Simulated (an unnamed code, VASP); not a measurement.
This is a calculation of NaLaMnMoO6 for the unnamed code.

Contents of input.yaml:

```yaml
crystal:
  lattice:
    - [-2.758772267, 2.758772267, 3.950197068]
    - [2.758772267, -2.758772267, 3.950197068]
    - [2.758772267, 2.758772267, -3.950197068]
  atoms:
    - { symbol: Na, position: [0.25, 0.75, 0.5] }
    - { symbol: La, position: [0.75, 0.25, 0.5] }
    - { symbol: Mn, position: [0.5, 0.5, 0.0], spin: 4.0 }
    - { symbol: Mo, position: [0.0, 0.0, 0.0], spin: 1.0 }
    - { symbol: O, position: [0.20766, 0.29607, 0.50371] }
    - { symbol: O, position: [0.29605, 0.79234, 0.08841] }
    - { symbol: O, position: [0.79236, 0.70395, 0.49629] }
    - { symbol: O, position: [0.70393, 0.20764, 0.91159] }
    - { symbol: O, position: [0.25194, 0.25194, 0.0] }
    - { symbol: O, position: [0.74806, 0.74806, 0.0] }
hamiltonian:
  xc: pbe
  pseudopotentials: { kind: paw }
magnetization:
  spin_polarized: true
kpoints:
  mp_grid: { grid: [7, 7, 7] }
scf:
  occupations: { method: fermi_dirac, width: 0.05 }
output:
  forces: true
  stress: true
  eigenvalues: true
```

Potentials or basis: unnamed-code PAW.

The run is started by

```bash
$ dft run input.yaml --threads 8 --pin off --max-ram 20480MiB --backend cpu --events-out ev --progress --plain --runs-dir out
```

Q: Set up the same calculation for VASP 6.6.1. Potentials there: VASP PAW PBE potentials, release 64 (Na_pv, La, Mn_pv, Mo_sv, O).

A: As run (the cutoff follows the program's own potentials):

The input INCAR:

```
PREC = Accurate
ENCUT = 520
EDIFF = 1E-7
ISMEAR = -1
SIGMA = 0.05
LREAL = F
LASPH = T
NELM = 100
ALGO = Normal
ISIF = 2
LWAVE = F
LCHARG = F
ISPIN = 2
MAGMOM = 0 0 4 1 0 0 0 0 0 0
LORBIT = 11
LMAXMIX = 6
GGA = PE
NBANDS = 56
KPAR = 4
```

File KPOINTS:

```
regular mesh
0
Gamma
  7 7 7
```

POSCAR

```
NaLaMnMoO6
1.0
   -2.7587722670      2.7587722670      3.9501970680
    2.7587722670     -2.7587722670      3.9501970680
    2.7587722670      2.7587722670     -3.9501970680
Na La Mn Mo O
1 1 1 1 6
Direct
    0.2500000000      0.7500000000      0.5000000000
    0.7500000000      0.2500000000      0.5000000000
    0.5000000000      0.5000000000      0.0000000000
    0.0000000000      0.0000000000      0.0000000000
    0.2076600000      0.2960700000      0.5037100000
    0.2960500000      0.7923400000      0.0884100000
    0.7923600000      0.7039500000      0.4962900000
    0.7039300000      0.2076400000      0.9115900000
    0.2519400000      0.2519400000      0.0000000000
    0.7480600000      0.7480600000      0.0000000000
```

Potentials or basis: VASP PAW PBE potentials, release 64 (Na_pv, La, Mn_pv, Mo_sv, O).

The run is started by

```sh
$ cat potpaw_PBE.64/Na_pv/POTCAR potpaw_PBE.64/La/POTCAR potpaw_PBE.64/Mn_pv/POTCAR potpaw_PBE.64/Mo_sv/POTCAR potpaw_PBE.64/O/POTCAR > POTCAR
$ mpirun -np 4 vasp_std > vasp.out
```

Both were run:

|  | VASP | unnamed code | unnamed code less VASP |
| --- | --- | --- | --- |
| gap on the k mesh at the Fermi level (eV) | none | none | - |
| pressure (GPa) | -5.6 | -5.9 | -0.26 |
| largest component of the traceless stress (GPa) | 0.29 | 0.27 | -0.019 |
| rms of the force components (eV/Å) | 0.186 | 0.167 | -0.0194 |
| net moment per atom (μB) | 0.23 | 0.22 | -0.003 |
| size of the moment on the site where the two differ most (μB) | 2.75 | 2.47 | -0.286 |

Site moments also hang on the region over which each program counts them. Atom by atom the forces differ by 0.020 eV/Å (rms over components). A gap of «none» marks a metal or a gap that the smearing closes. The functional is the same, so the differences come from potentials, cutoffs and numerics. The two sets of potentials don't hold the same shells in valence.

Caveats: a cell with one magnetic atom can't hold antiferromagnetic order, which such compounds often take; semilocal functionals often make such compounds metallic where correlation or magnetic order opens a gap, which also shifts bond lengths; the pressure holds a Pulay correction of +0.6 GPa for the finite cutoff (unnamed code); the starting moments weren't kept (unnamed code). The runs have no spin-orbit coupling, so splittings on La are missing.

How long it took:

|  | unnamed code | VASP |
| --- | --- | --- |
| wall time | 22 s | not given |
| run on | 8 threads | 4 cores (one MPI rank each) |
| processor | Arm Neoverse V1 | Intel Xeon Platinum 8488C (Sapphire Rapids) |
| launch command | `dft run input.yaml --threads 8 --pin off --max-ram 20480MiB --backend cpu --events-out ev --progress --plain --runs-dir out` | `mpirun -np 4 vasp_std > vasp.out` |

Each run was timed once on a shared host, so it is rough. A run may also have computed things that aren't shown. The unnamed code was a development build. These times show the scale of the cost.
